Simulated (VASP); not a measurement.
Level of theory: PBE GGA, VASP's PBE PAW potentials (set 64) (plane waves; VASP).

VASP input:

### INCAR
```
SYSTEM = GaSb
PREC = Accurate; ENCUT = 400; LREAL = .False.
LASPH = .True.
EDIFF = 1E-6; NELM = 100; ALGO = Normal
LMAXMIX = 4
ISMEAR = 1; SIGMA = 0.1
GGA = PE
IBRION = 2; NSW = 60; ISIF = 3
EDIFFG = -0.01
LWAVE = .False.; LCHARG = .False.
```

**KPOINTS**
```
Regular mesh
0
Gamma
9 9 9
0 0 0
```

File POSCAR:
```
GaSb
1
    0.0000000000     3.1061202460     3.1061202460
    3.1061202460     0.0000000000     3.1061202460
    3.1061202460     3.1061202460    -0.0000000000
Ga Sb
1 1
Direct
  0.0000000000   0.0000000000   0.0000000000
  0.2500000000   0.2500000000   0.2500000000
```

POTCAR, in this order: Ga_d Sb (PBE.64 set). Program: vasp_std.

What VASP printed:

File OSZICAR:
```
       N       E                     dE             d eps       ncg     rms          rms(c)
DAV:   1     0.722499857501E+02    0.72250E+02   -0.77971E+03   910   0.146E+03
DAV:   2    -0.240630744287E+01   -0.74656E+02   -0.72637E+02  1005   0.280E+02
DAV:   3    -0.733048391754E+01   -0.49242E+01   -0.48950E+01  1160   0.665E+01
DAV:   4    -0.741445295765E+01   -0.83969E-01   -0.83948E-01  1012   0.988E+00
DAV:   5    -0.741680846068E+01   -0.23555E-02   -0.23555E-02  1218   0.143E+00    0.301E+00
DAV:   6    -0.737777972202E+01    0.39029E-01   -0.71262E-02  1255   0.460E+00    0.181E+00
DAV:   7    -0.736728292110E+01    0.10497E-01   -0.39555E-02  1030   0.183E+00    0.341E-01
DAV:   8    -0.736820277557E+01   -0.91985E-03   -0.47578E-03  1113   0.943E-01    0.685E-02
DAV:   9    -0.736867246104E+01   -0.46969E-03   -0.67697E-04  1003   0.239E-01    0.323E-02
DAV:  10    -0.736873503565E+01   -0.62575E-04   -0.72010E-05  1070   0.551E-02    0.101E-02
DAV:  11    -0.736875027256E+01   -0.15237E-04   -0.25640E-05   970   0.441E-02    0.382E-03
DAV:  12    -0.736875151527E+01   -0.12427E-05   -0.18951E-06  1005   0.100E-02    0.155E-03
DAV:  13    -0.736875126703E+01    0.24824E-06   -0.89513E-08   510   0.281E-03
   1 F= -.73687513E+01 E0= -.73687445E+01  d E =-.736875E+01
```

File OUTCAR:
```
------------------------ aborting loop because EDIFF is reached ----------------------------------------
  FORCE on cell =-STRESS in cart. coord.  units (eV):
  Direction    XX          YY          ZZ          XY          YZ          ZX
  --------------------------------------------------------------------------------------
  Total       -0.0138593     -0.0138593     -0.0138593      0.0000000      0.0000000      0.0000000
  in kB       -0.3704824     -0.3704824     -0.3704824      0.0000000      0.0000000      0.0000000
  external PRESSURE =      -0.3704824 kB  Pullay stress =       0.0000000 kB
  volume of cell :       59.94
      direct lattice vectors                 reciprocal lattice vectors
     0.000000000  3.106120246  3.106120246    -0.160972519  0.160972519  0.160972519
     3.106120246  0.000000000  3.106120246     0.160972519 -0.160972519  0.160972519
     3.106120246  3.106120246  0.000000000     0.160972519  0.160972519 -0.160972519
  FREE ENERGIE OF THE ION-ELECTRON SYSTEM (eV)
  ---------------------------------------------------
  free  energy   TOTEN  =        -7.3687512670 eV

  energy  without entropy=       -7.3687309096  energy(sigma->0) =       -7.36874448

 reached required accuracy - stopping structural energy minimisation
```
(Selected blocks of OUTCAR.)

### OUTCAR
```
 val. band max:        4.4128785012   @ k =   0.0000   0.0000   0.0000

 cond. band min:       4.7455223356   @ k =   0.4444   0.0000   0.0000


 Fermi energy:         4.4273766944

 k-point     1 :       0.0000    0.0000    0.0000
  band No.  band energies     occupation
      1     -10.5358      2.00000
      2     -10.5358      2.00000
      3     -10.5358      2.00000
      4     -10.4927      2.00000
      5     -10.4927      2.00000
      6      -6.7541      2.00000
      7       4.1284      2.00020
      8       4.4129      1.24255
      9       4.4129      1.24255
     10       4.4129      1.24255
     11       7.2003      0.00000
     12       7.2003      0.00000
     13       7.2003      0.00000

 k-point     2 :       0.1111    0.0000    0.0000
  band No.  band energies     occupation
      1     -10.5385      2.00000
      2     -10.5346      2.00000
      3     -10.5346      2.00000
      4     -10.4930      2.00000
      5     -10.4930      2.00000
      6      -6.6346      2.00000
      7       2.5805      2.00000
      8       4.2221      2.01342
      9       4.2221      2.01342
     10       5.2504     -0.00000
     11       7.4657      0.00000
     12       7.4657      0.00000
     13       7.6287      0.00000

 k-point     3 :       0.2222    0.0000    0.0000
  band No.  band energies     occupation
      1     -10.5453      2.00000
      2     -10.5318      2.00000
      3     -10.5318      2.00000
      4     -10.4932      2.00000
      5     -10.4932      2.00000
      6      -6.2906      2.00000
      7       0.8606      2.00000
      8       3.8493      2.00000
      9       3.8493      2.00000
     10       5.1802     -0.00000
     11       7.9368      0.00000
     12       7.9368      0.00000
     13       9.0030      0.00000

 k-point     4 :       0.3333    0.0000    0.0000
  band No.  band energies     occupation
      1     -10.5530      2.00000
      2     -10.5287      2.00000
      3     -10.5287      2.00000
...
```

Unless said otherwise, spin-orbit coupling is left out, though it shifts the bands of the heavy elements here.

The compound is GaSb in the zinc blende structure. It was relaxed first, which changed the volume by +6 %. The start is the result of an earlier pass. The printed band edges are no band gap: at Γ the s-like conduction level (band 7) has fallen below the p-like triplet (bands 8 to 10), which is partly filled, so PBE makes GaSb gapless here, though the real crystal is a semiconductor.
